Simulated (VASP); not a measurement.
# CdRhF6 in VASP: a series of runs

The runs below take CdRhF6 through single point, with PBE.

All numbers are computed with VASP 6.6.1; they aren't measurements. Logs are shortened: lines on timing, memory, paths and dates and some standing lists are left out, and cuts for length are marked.

**1. Starting point**

The cell holds a slab with vacuum, 16 atoms: a = 5.216 Å, b = 5.800 Å, c = 16.946 Å, α = 90.00°, β = 90.00°, γ = 119.73°.

The cell was built by a generator and needn't be a form met in nature.

**2. Single point, PBE**

INCAR reads:

```
SYSTEM = CdRhF6
PREC = Accurate
ENCUT = 520
EDIFF = 1E-7
ISMEAR = -1
SIGMA = 0.05
LREAL = Auto
LASPH = .True.
NELM = 100
ALGO = Fast
ISIF = 2
LWAVE = .False.
LCHARG = .False.
GGA = PE
NBANDS = 83
```

KPOINTS reads:

```
Automatic mesh
0
Gamma
  3 3 1
  0 0 0
```

POSCAR reads:

```
CdRhF6
1.0
   -5.2156590000      0.0000000000      0.0000000000
    2.8757250000      5.0364160000      0.0000000000
    0.0000000000      0.0000000000    -16.9457210000
F Rh Cd
12 2 2
Direct
    0.6663266268      0.3433654011      0.9168781901
    0.3365714514      0.6053346268      0.6580627640
    0.8199704268      0.4960579110      0.7564489584
    0.4677509306      0.7753892848      0.4988676492
    0.1887406679      0.4004270100      0.8431262382
    0.8843058398      0.6904237061      0.5839613434
    0.2164763720      0.7742916788      0.9832194216
    0.8833596153      0.0820647063      0.7278730129
    0.7639109148      0.9152693106      0.8886249219
    0.4347964382      0.1918858569      0.6286653722
    0.3722366143      0.9824406880      0.8056248536
    0.0484092233      0.2692277604      0.5402274120
    0.7693766837      0.2094443747      0.8236407291
    0.4695375409      0.5038227581      0.5626858839
    0.4327788897      0.5422556437      0.9535652098
    0.1046953439      0.8291429858      0.6913497514
```

Potentials or basis: VASP PAW PBE potentials, release 64 (F, Rh_pv, Cd).

On the command line:

```console
$ cat potpaw_PBE.64/F/POTCAR potpaw_PBE.64/Rh_pv/POTCAR potpaw_PBE.64/Cd/POTCAR > POTCAR
$ mpirun -np 1 vasp_std > vasp.out
```

OUTCAR:

```text
SYSTEM = CdRhF6
   PREC = Accurate
   ENCUT = 520
   EDIFF = 1E-7
   ISMEAR = -1
   LREAL = Auto
   LASPH = .True.
   NELM = 100
   ISIF = 2
   GGA = PE

 ion  position               nearest neighbor table
   1  0.666  0.343  0.917-  13 1.95  15 2.14
   2  0.337  0.605  0.658-  14 1.96  16 2.24
   3  0.820  0.496  0.756-  13 1.92  16 2.08
   4  0.468  0.775  0.499-  14 1.91
   5  0.189  0.400  0.843-  13 1.93  15 2.18
   6  0.884  0.690  0.584-  14 1.91  16 2.09
   7  0.216  0.774  0.983-  15 2.20
   8  0.883  0.082  0.728-  13 1.99  16 2.36
   9  0.764  0.915  0.889-  13 2.02  15 2.27
  10  0.435  0.192  0.629-  14 2.06  16 2.22
  11  0.372  0.982  0.806-  13 1.85  16 2.29
  12  0.048  0.269  0.540-  14 1.96
  13  0.769  0.209  0.824-  11 1.85   3 1.92   5 1.93   1 1.95   8 1.99   9 2.02
  14  0.470  0.504  0.563-   6 1.91   4 1.91   2 1.96  12 1.96  10 2.06
  15  0.433  0.542  0.954-   1 2.14   5 2.18   7 2.20   9 2.27
  16  0.105  0.829  0.691-   3 2.08   6 2.09  10 2.22   2 2.24  11 2.29   8 2.36

  LATTYP: Found a simple monoclinic cell.
 ALAT       =     5.2156590000
 B/A-ratio  =     3.2490086104
 C/A-ratio  =     1.0647642666
 COS(beta)  =    -0.4213480134

  Lattice vectors:

 A1 = (  -5.2156590000,   0.0000000000,   0.0000000000)
 A2 = (   0.0000000000,   0.0000000000, -16.9457210000)
 A3 = (   2.3399340000,  -5.0364160000,   0.0000000000)

Analysis of symmetry for initial positions (statically):
=====================================================================
 Subroutine PRICEL returns:
 Original cell was already a primitive cell.

 Routine SETGRP: Setting up the symmetry group for a
 simple monoclinic supercell.

 Subroutine GETGRP returns: Found  1 space group operations
 (whereof  1 operations were pure point group operations)
 out of a pool of  4 trial point group operations.

The static configuration has the point symmetry C_1 .

Analysis of symmetry for dynamics (positions and initial velocities):
=====================================================================
 Subroutine PRICEL returns:
 Original cell was already a primitive cell.

 Routine SETGRP: Setting up the symmetry group for a
 simple monoclinic supercell.

 Subroutine GETGRP returns: Found  1 space group operations
 (whereof  1 operations were pure point group operations)
 out of a pool of  4 trial point group operations.

The dynamic configuration has the point symmetry C_1 .

 Subroutine INISYM returns: Found  1 space group operations
 (whereof  1 operations are pure point group operations),
 and found     1 'primitive' translations

----------------------------------------------------------------------------------------

                                     Primitive cell

  volume of cell :     445.1341

  direct lattice vectors                    reciprocal lattice vectors
    -5.215659000  0.000000000  0.000000000    -0.191730326  0.109475407  0.000000000
     2.875725000  5.036416000  0.000000000     0.000000000  0.198553892  0.000000000
     0.000000000  0.000000000-16.945721000     0.000000000  0.000000000 -0.059011948

  length of vectors
     5.215659000  5.799593124 16.945721000     0.220783565  0.198553892  0.059011948

  position of ions in fractional coordinates (direct lattice)
     0.666326627  0.343365401  0.916878190
     0.336571451  0.605334627  0.658062764
     0.819970427  0.496057911  0.756448958
     0.467750931  0.775389285  0.498867649
     0.188740668  0.400427010  0.843126238
     0.884305840  0.690423706  0.583961343
[... 8 lines left out ...]
     0.432778890  0.542255644  0.953565210
     0.104695344  0.829142986  0.691349751

  ion indices of the primitive-cell ions
   primitive index   ion index
                 1           1
                 2           2
                 3           3
                 4           4
                 5           5
                 6           6
[... 8 lines left out ...]
                15          15
                16          16

----------------------------------------------------------------------------------------

 KPOINTS: Automatic mesh

Automatic generation of k-mesh.
 Grid dimensions read from file:
 generate k-points for:    3    3    1

 Generating k-lattice:

  Cartesian coordinates                     Fractional coordinates (reciprocal lattice)
    -0.063910109  0.036491802  0.000000000     0.333333333  0.000000000  0.000000000
     0.000000000  0.066184631  0.000000000     0.000000000  0.333333333  0.000000000
     0.000000000  0.000000000 -0.059011948     0.000000000  0.000000000  1.000000000

  Length of vectors
     0.073594522  0.066184631  0.059011948

  Shift w.r.t. Gamma in fractional coordinates (k-lattice)
     0.000000000  0.000000000  0.000000000

 Subroutine IBZKPT returns following result:
 ===========================================

 Found      5 irreducible k-points:

 Following reciprocal coordinates:
            Coordinates               Weight
  0.000000  0.000000  0.000000      1.000000
  0.333333 -0.000000  0.000000      2.000000
  0.000000  0.333333  0.000000      2.000000
  0.333333  0.333333  0.000000      2.000000
 -0.333333  0.333333  0.000000      2.000000
   k-points           NKPTS =      5   k-points in BZ     NKDIM =      5   number of bands    NBANDS=     83
   number of dos      NEDOS =    301   number of ions     NIONS =     16
   total plane-waves  NPLWV = 241920
   dimension x,y,z NGX =    40 NGY =   48 NGZ =  126
   dimension x,y,z NGXF=    80 NGYF=   96 NGZF=  252
   ions per type =              12   2   2
   NGX,Y,Z   is equivalent  to a cutoff of  12.75, 13.76, 12.36 a.u.
   NGXF,Y,Z  is equivalent  to a cutoff of  25.50, 27.52, 24.72 a.u.
 SYSTEM =  CdRhF6
   PREC   = accura    normal or accurate (medium, high low for compatibility)
   ISTART =      0    job   : 0-new  1-cont  2-samecut
   ICHARG =      2    charge: 1-file 2-atom 10-const
   ISPIN  =      1    spin polarized calculation?
   LNONCOLLINEAR =      F non collinear calculations
   LSORBIT =      F    spin-orbit coupling
   LASPH  =      T    aspherical Exc in radial PAW
   ENCUT  =  520.0 eV  38.22 Ry    6.18 a.u.   9.70 10.78 31.51*2*pi/ulx,y,z
   NELM   =    100;   NELMIN=  2; NELMDL= -5     # of ELM steps
   EDIFF  = 0.1E-06   stopping-criterion for ELM
   LREAL  =      T    real-space projection
   EDIFFG = 0.1E-05   stopping-criterion for IOM
   NSW    =      0    number of steps for IOM
   IBRION =     -1    ionic relax: 0-MD 1-quasi-New 2-CG
   NFREE  =      0    steps in history (QN), initial steepest desc. (CG)
   ISIF   =      2    stress and relaxation
   ISYM   =      2    0-nonsym 1-usesym 2-fastsym
   POTIM  = 0.5000    time-step for ionic-motion
   TEBEG  =    0.0;   TEEND  =   0.0 temperature during run
   PSTRESS=    0.0 pullay stress
   NELECT =     138.0000    total number of electrons
   NUPDOWN=      -1.0000    fix difference up-down
   EMIN   =  10.00;   EMAX   =-10.00  energy-range for DOS
   EFERMI =   0.00;   METHOD = LEGACY
   ISMEAR =    -1;   SIGMA  =   0.05  broadening in eV -4-tet -1-fermi 0-gaus
   EFERMI_NEDOS =   21; number of points for ismear=-14 and -15
   IALGO  =     68    algorithm
   IMIX   =      4    mixing-type and parameters
     AMIX     =   0.40;   BMIX     =  1.00
     AMIX_MAG =   1.60;   BMIX_MAG =  1.00
  volume/ion in A,a.u.               =      27.82       187.74
  Fermi-wavevector in a.u.,A,eV,Ry     =   1.107994  2.093806 16.703215  1.227652
  Thomas-Fermi vector in A             =   2.244516
   LORBIT       =      0    0 simple, 1 ext, 2 COOP (PROOUT), +10 PAW based schemes
   GGA     = PE    functional components
   LHFCALC =     F    Hartree Fock is set to
   AEXX    =    0.0000 exact exchange contribution
   IVDW    =     0    specifies the selected vdW correction
   LEPSILON=     F    determine dielectric tensor
   LRPA    =     F    only Hartree local field effects (RPA)
 non-spin polarized calculation
 RMM-DIIS sequential band-by-band and
  energy-cutoff  :      520.00
  volume of cell :      445.13
 maximum number of plane-waves:     12000
   NGX = 19   NGY = 21   NGZ = 63

 number of electron     138.0000004 magnetization

 Free energy of the ion-electron system (eV)
  ---------------------------------------------------
  ext. energy  EPLUGINS =         0.00000000
  ---------------------------------------------------
  free energy    TOTEN  =       -62.16328116 eV

  energy without entropy =      -61.97567009  energy(sigma->0) =      -62.06947563

 E-fermi :  -3.8734     XC(G=0):  -5.5446

 val. band max:       -3.8762337931   @ k =   0.0000   0.3333   0.0000
 cond. band min:      -3.8634640973   @ k =   0.3333   0.3333   0.0000
 fundamental gap:      0.0127696958
 Fermi energy:        -3.8733723652

 k-point     1 :       0.0000    0.0000    0.0000
  band No.  band energies     occupation
      1     -51.3000      2.00000
      2     -51.1841      2.00000
      3     -51.1194      2.00000
      4     -51.0348      2.00000
      5     -51.0139      2.00000
      6     -50.8537      2.00000
[... 73 lines left out ...]
     80       4.3834      0.00000
     81       5.1608      0.00000

 k-point     2 :       0.3333   -0.0000    0.0000
  band No.  band energies     occupation
      1     -51.3000      2.00000
      2     -51.1841      2.00000
      3     -51.1194      2.00000
      4     -51.0349      2.00000
      5     -51.0139      2.00000
      6     -50.8537      2.00000
[... 73 lines left out ...]
     80       4.7145      0.00000
     81       4.7583      0.00000

 k-point     3 :       0.0000    0.3333    0.0000
  band No.  band energies     occupation
      1     -51.3000      2.00000
      2     -51.1841      2.00000
      3     -51.1194      2.00000
      4     -51.0348      2.00000
      5     -51.0139      2.00000
      6     -50.8537      2.00000
[... 73 lines left out ...]
     80       4.5487      0.00000
     81       4.8167      0.00000

 k-point     4 :       0.3333    0.3333    0.0000
  band No.  band energies     occupation
      1     -51.3000      2.00000
      2     -51.1841      2.00000
      3     -51.1194      2.00000
      4     -51.0349      2.00000
      5     -51.0139      2.00000
      6     -50.8537      2.00000
[... 73 lines left out ...]
     80       4.4048      0.00000
     81       4.7442      0.00000

 k-point     5 :      -0.3333    0.3333    0.0000
  band No.  band energies     occupation
      1     -51.3000      2.00000
      2     -51.1841      2.00000
      3     -51.1194      2.00000
      4     -51.0349      2.00000
      5     -51.0139      2.00000
      6     -50.8537      2.00000
[... 73 lines left out ...]
     80       4.4627      0.00000
     81       4.7996      0.00000
 [bands above 81 left out]

------------------------ aborting loop because EDIFF is reached ----------------------------------------

  FORCE on cell =-STRESS in cart. coord.  units (eV):
  Direction    XX          YY          ZZ          XY          YZ          ZX
  --------------------------------------------------------------------------------------
  -------------------------------------------------------------------------------------
  Total       -1.8059951     -1.1545593      0.2284101     -5.7385836     -2.6445646      3.2522786
  in kB       -6.5003435     -4.1556216      0.8221199    -20.6549650     -9.5186185     11.7059723
  external PRESSURE =      -3.2779484 kB  Pullay stress =       0.0000000 kB

 VOLUME and BASIS-vectors are now :
 -----------------------------------------------------------------------------
  energy-cutoff  :      520.00
  volume of cell :      445.13
      direct lattice vectors                 reciprocal lattice vectors
    -5.215659000  0.000000000  0.000000000    -0.191730326  0.109475407  0.000000000
     2.875725000  5.036416000  0.000000000     0.000000000  0.198553892  0.000000000
     0.000000000  0.000000000-16.945721000     0.000000000  0.000000000 -0.059011948

 POSITION                                       TOTAL-FORCE (eV/Angst)
 -----------------------------------------------------------------------------------
     -2.48791      1.72933    -15.53716        -0.216676     -0.021923     -0.343849
     -0.01467      3.04872    -11.15135        -1.080354     -0.190005      0.844711
     -2.85016      2.49835    -12.81857         0.910473     -0.629029     -0.687442
     -0.20982      3.90518     -8.45367        -0.698157     -0.599463     -0.468548
      0.16711      2.01672    -14.28738         0.192430      0.193587      0.172942
     -2.62677      3.47726     -9.89565         0.232642     -0.030116      1.040831
[... 8 lines left out ...]
     -0.69785      2.73103    -16.15885         1.080833      1.300157     -0.190725
      1.83833      4.17591    -11.71542        -0.341760      1.811946     -0.488940
 -----------------------------------------------------------------------------------
    total drift:                               -0.001555      0.005157     -0.002546

  FREE ENERGIE OF THE ION-ELECTRON SYSTEM (eV)
  ---------------------------------------------------
  free  energy   TOTEN  =       -62.1632811631 eV

  energy  without entropy=      -61.9756700941  energy(sigma->0) =      -62.06947563
```

Run time: 7.8 min. Hardware: 1 thread of Intel Xeon 6975P-C (Granite Rapids), shared host; peak memory 0.59 GiB.

Results:

- Free energy: -62.1633 eV
- Largest force: 3.560 eV/Å
- Band gap on the k mesh: none (metal or under the smearing width)

Forces on the atoms (eV/Å):
```
F   -0.217 -0.022 -0.344
F   -1.080 -0.190  0.845
F    0.910 -0.629 -0.687
F   -0.698 -0.599 -0.469
F    0.192  0.194  0.173
F    0.233 -0.030  1.041
F   -1.071 -0.879 -0.137
F    0.422 -0.115 -0.709
F    0.330  0.829  0.432
F    0.075  1.000  0.766
F    1.364 -0.662  0.446
F   -1.235  0.946 -0.041
Rh  -2.920 -1.131  0.144
Rh   2.956 -1.824 -0.780
Cd   1.081  1.300 -0.191
Cd  -0.342  1.812 -0.489
```

Caveat: the k mesh is coarse (spacing up to 0.46 Å⁻¹), so the values aren't converged.

**3. Single point, PBE**

INCAR reads:

```
SYSTEM = CdRhF6
  ALGO = Fast
  EDIFF = 1E-7
  ENCUT = 520
  GGA = PE
  ISIF = 2
  ISMEAR = -1
  LASPH = .TRUE.
  LCHARG = .FALSE.
  LREAL = Auto
  LWAVE = .FALSE.
  NBANDS = 83
  NELM = 100
  PREC = Accurate
  SIGMA = 0.05
```

KPOINTS reads:

```
k-points
0
G
  3 3 1
  0 0 0
```

POSCAR reads:

```
CdRhF6
1.0
   -5.2156590000      0.0000000000      0.0000000000
    2.8757250000      5.0364160000      0.0000000000
    0.0000000000      0.0000000000    -16.9457210000
F Rh Cd
12 2 2
Direct
    0.6732813242      0.3502093552      0.9176274058
    0.3612871689      0.6182745826      0.6558459802
    0.8205298231      0.4892361949      0.7639951112
    0.4734425843      0.7618492992      0.4996868531
    0.1740678754      0.3972823135      0.8413686853
    0.8788631747      0.6902696282      0.5811262324
    0.2186590512      0.7525601539      0.9799577722
    0.8849555010      0.0927022311      0.7318256331
    0.7623341241      0.9312433683      0.8853623874
    0.4488195022      0.2062139029      0.6230785931
    0.3488378620      0.9663647721      0.8095853815
    0.0686521545      0.2807369367      0.5375939448
    0.7706060635      0.2000029386      0.8234829312
    0.4599998232      0.5011530025      0.5635384296
    0.4290034590      0.5438923234      0.9538759667
    0.1108585711      0.8367742061      0.6911679946
```

Potentials or basis: VASP PAW PBE potentials, release 64 (F, Rh_pv, Cd).

On the command line:

```console
$ cat potpaw_PBE.64/F/POTCAR potpaw_PBE.64/Rh_pv/POTCAR potpaw_PBE.64/Cd/POTCAR > POTCAR
$ mpirun -np 1 vasp_std > vasp.out
```

Wall time 7.9 min (1 thread of Intel Xeon 6975P-C (Granite Rapids), shared host); peak memory 0.58 GiB.

The run converged. Its results:

```yaml
Free_energy: -62.6375 eV
Largest_force: 1.783 eV/Å
Band_gap_on_the_k_mesh: none (metal or under the smearing width)
```

Forces in eV/Å, atoms in the order of the input:
```
F    0.009 -0.138 -0.187
F   -0.029  0.255 -0.530
F    1.232  1.009  0.801
F    0.236  0.895  0.568
F   -1.280  0.872 -0.221
F   -0.281  0.405  0.076
F   -0.319 -0.254 -0.493
F   -0.524 -0.973  0.999
F   -0.655 -1.032 -0.769
F   -0.001 -0.125 -0.167
F    0.201  0.163  0.679
F    0.598 -0.433  0.137
Rh   1.260 -0.448 -1.034
Rh  -0.315 -1.480  0.227
Cd  -0.007  0.417  0.330
Cd  -0.125  0.867 -0.416
```

Levels at points of the mesh, in eV from the Fermi level:
```
           k point  band 65  band 66  band 67  band 68  band 69  band 70  band 71  band 72  band 73  band 74
(0.00, 0.00, 0.00)    -0.27    -0.23    -0.17    -0.12    -0.05    -0.02     1.03     2.41     2.95     3.05
```

Caveat: the k mesh is coarse (spacing up to 0.46 Å⁻¹), so the values aren't converged.

**4. Single point, PBE**

INCAR reads:

```
SYSTEM = CdRhF6
PREC = Accurate
ENCUT = 520
EDIFF = 1E-7
ISMEAR = -1
SIGMA = 0.05
LREAL = Auto
LASPH = .TRUE.
NELM = 100
ALGO = Fast
ISIF = 2
LWAVE = .FALSE.
LCHARG = .FALSE.
GGA = PE
NBANDS = 83
```

KPOINTS reads:

```
regular mesh
0
G
  3 3 1
  0 0 0
```

POSCAR reads:

```
CdRhF6
1.0
   -5.2156590000      0.0000000000      0.0000000000
    2.8757250000      5.0364160000      0.0000000000
    0.0000000000      0.0000000000    -16.9457210000
F Rh Cd
12 2 2
Direct
    0.6790493099      0.3558590077      0.9189213017
    0.3880966737      0.6336926894      0.6549551949
    0.8145375727      0.4908234348      0.7694980934
    0.4817552050      0.7557832792      0.4991707346
    0.1742545673      0.4017694329      0.8402434455
    0.8777318370      0.6939067384      0.5781880865
    0.2226033810      0.7280586036      0.9781185469
    0.8859574404      0.0942148147      0.7331403013
    0.7612763428      0.9369003672      0.8844000205
    0.4620808028      0.2189823081      0.6180204430
    0.3243463780      0.9518417462      0.8114704001
    0.0810544205      0.2880540448      0.5345058496
    0.7697006042      0.1901864342      0.8237962256
    0.4495305044      0.4961353470      0.5642694696
    0.4256596787      0.5462096459      0.9539927513
    0.1180214665      0.8458485161      0.6911803871
```

On the command line:

```console
$ cat potpaw_PBE.64/F/POTCAR potpaw_PBE.64/Rh_pv/POTCAR potpaw_PBE.64/Cd/POTCAR > POTCAR
$ mpirun -np 1 vasp_std > vasp.out
```

Run time: 7 min. Hardware: 1 thread of Intel Xeon 6975P-C (Granite Rapids), shared host; peak memory 0.58 GiB.

The run converged. Its results:

| Quantity | Value |
| --- | --- |
| Free energy | -61.7483 eV |
| Largest force | 4.602 eV/Å |
| Band gap on the k mesh | none (metal or under the smearing width) |

Forces in eV/Å, atoms in the order of the input:
```
F    0.156 -0.333 -0.069
F    0.627  0.691 -1.551
F    1.021  0.813  1.079
F    0.776  1.629  1.094
F   -1.216  0.539 -0.106
F   -0.310  0.445 -0.547
F    2.414  1.463 -1.327
F   -0.954 -1.249  1.955
F   -1.676 -2.777 -2.030
F   -0.411 -1.508 -1.189
F   -0.725  0.697  0.697
F    2.738 -2.130  0.680
Rh   3.847  2.424 -0.706
Rh  -3.294  0.617  1.224
Cd  -3.029 -1.539  1.052
Cd   0.037  0.217 -0.256
```

Levels at points of the mesh, in eV from the Fermi level:
| k point | band 67 | band 68 | band 69 | band 70 | band 71 | band 72 |
| --- | --- | --- | --- | --- | --- | --- |
| (0.00, 0.00, 0.00) | -0.16 | -0.10 | -0.07 | -0.02 | 1.13 | 2.32 |

Caveat: the k mesh is coarse (spacing up to 0.46 Å⁻¹), so the values aren't converged.
